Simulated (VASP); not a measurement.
All values below come from PBE GGA, VASP's PBE PAW potentials (set 64) (plane waves; VASP).

VASP input:

### KPOINTS
```
kpoints
0
Gamma
  12 12 12
```

POSCAR:
```
Sn
1
   -2.8635000000     2.8411840000     1.5992990000
    2.8635000000    -2.8411840000     1.5992990000
    2.8635000000     2.8411840000    -1.5992990000
Sn
2
Direct
  0.2500000000   0.7500000000   0.5000000000
 -0.0000000000   0.0056100000   0.0056100000
```

**INCAR**
```
SYSTEM = Sn
PREC = Accurate
ENCUT = 400
EDIFF = 1E-6
NELM = 100
ALGO = Normal
LREAL = .FALSE.
LASPH = .TRUE.
ISMEAR = 0
SIGMA = 0.3
GGA = PE
LMAXMIX = 4
LWAVE = .FALSE.
LCHARG = .FALSE.
ISIF = 2
```

POTCAR, in this order: Sn_d (PBE.64 set). Program: vasp_std.

The resulting files:

File OSZICAR:
```
       N       E                     dE             d eps       ncg     rms          rms(c)
DAV:   1     0.186809170865E+03    0.18681E+03   -0.13145E+04 17226   0.213E+03
DAV:   2     0.860452765441E+01   -0.17820E+03   -0.17615E+03 17198   0.409E+02
DAV:   3    -0.712131229358E+01   -0.15726E+02   -0.15561E+02 19824   0.130E+02
DAV:   4    -0.755720639903E+01   -0.43589E+00   -0.43484E+00 19612   0.239E+01
DAV:   5    -0.757357797262E+01   -0.16372E-01   -0.16370E-01 23108   0.411E+00    0.260E+00
DAV:   6    -0.755349473297E+01    0.20083E-01   -0.34447E-02 22462   0.300E+00    0.146E+00
DAV:   7    -0.754718327267E+01    0.63115E-02   -0.23280E-02 22252   0.240E+00    0.169E-01
DAV:   8    -0.754707484613E+01    0.10843E-03   -0.24142E-03 19932   0.726E-01    0.328E-02
DAV:   9    -0.754708440009E+01   -0.95540E-05   -0.69897E-05 21290   0.908E-02    0.142E-02
DAV:  10    -0.754708199071E+01    0.24094E-05   -0.81064E-06 20894   0.389E-02    0.277E-03
DAV:  11    -0.754708197819E+01    0.12525E-07   -0.41628E-07  9324   0.971E-03
   1 F= -.75470820E+01 E0= -.75275854E+01  d E =-.389931E-01
```

### OUTCAR
```
------------------------ aborting loop because EDIFF is reached ----------------------------------------
  FORCE on cell =-STRESS in cart. coord.  units (eV):
  Direction    XX          YY          ZZ          XY          YZ          ZX
  --------------------------------------------------------------------------------------
  Total        1.9003410      2.2356311      1.0264962      0.0000000      0.0000000      0.0933556
  in kB       58.5000066     68.8215622     31.5996112      0.0000000      0.0000000      2.8738550
  external PRESSURE =      52.9737267 kB  Pullay stress =       0.0000000 kB
  volume of cell :       52.05
      direct lattice vectors                 reciprocal lattice vectors
    -2.863500000  2.841184000  1.599299000     0.000000000  0.175982970  0.312636974
     2.863500000 -2.841184000  1.599299000     0.174611489  0.000000000  0.312636974
     2.863500000  2.841184000 -1.599299000     0.174611489  0.175982970  0.000000000
 POSITION                                       TOTAL-FORCE (eV/Angst)
 -----------------------------------------------------------------------------------
      2.86350      0.00000      0.79965         0.154980      0.000000     -0.027780
      0.03213      0.00000      0.00000        -0.154980     -0.000000      0.027780
 -----------------------------------------------------------------------------------
    total drift:                                0.000183      0.000002      0.000001
  FREE ENERGIE OF THE ION-ELECTRON SYSTEM (eV)
  ---------------------------------------------------
  free  energy   TOTEN  =        -7.5470819782 eV

  energy  without entropy=       -7.5080889031  energy(sigma->0) =       -7.52758544
```
(Selected blocks of OUTCAR.)

**OUTCAR**
```
 val. band max:        8.5245626053   @ k =  -0.1667  -0.1667   0.2500

 cond. band min:       8.5370837172   @ k =   0.0833   0.4167   0.0833


 Fermi energy:         8.5318022848

 k-point     1 :       0.0000    0.0000    0.0000
  band No.  band energies     occupation
      1     -13.2348      2.00000
      2     -13.1007      2.00000
      3     -13.0895      2.00000
      4     -13.0396      2.00000
      5     -12.9053      2.00000
      6     -12.9025      2.00000
      7     -12.8892      2.00000
      8     -12.8885      2.00000
      9     -12.7734      2.00000
     10     -12.6482      2.00000
     11      -2.9500      2.00000
     12       5.3062      2.00000
     13       6.4806      2.00000
     14       6.5706      2.00000
     15      11.5164      0.00000
     16      15.0505      0.00000
     17      15.2524      0.00000
     18      15.3141      0.00000

 k-point     2 :       0.0833    0.0000    0.0000
  band No.  band energies     occupation
      1     -13.2298      2.00000
      2     -13.0886      2.00000
      3     -13.0835      2.00000
      4     -13.0255      2.00000
      5     -12.9133      2.00000
      6     -12.9110      2.00000
      7     -12.8898      2.00000
      8     -12.8882      2.00000
      9     -12.7765      2.00000
     10     -12.6537      2.00000
     11      -2.8108      2.00000
     12       4.9871      2.00000
     13       6.5669      2.00000
     14       7.0601      2.00000
     15      11.7604      0.00000
     16      13.9068      0.00000
     17      14.1247      0.00000
     18      14.9770      0.00000

 k-point     3 :       0.1667    0.0000    0.0000
  band No.  band energies     occupation
      1     -13.2154      2.00000
      2     -13.0672      2.00000
      3     -13.0587      2.00000
      4     -12.9971      2.00000
      5     -12.9340      2.00000
      6     -12.9121      2.00000
      7     -12.8978      2.00000
      8     -12.8919      2.00000
      9     -12.7856      2.00000
...
```

Unless said otherwise, spin-orbit coupling is left out, though it shifts the bands of the heavy elements here.

The crystal is metallic Sn in a slightly distorted beta structure: the cell is strained and the atoms are shifted off their ideal sites, which lowers the symmetry to C2/m and gives the forces and the shear stress. Neither cell nor atoms were relaxed. The band edges printed are only the mesh levels next to the Fermi energy, not a gap. The run is one of a series of settings (ISMEAR = 0, SIGMA = 0.3 against the base run), some of them coarse on purpose.
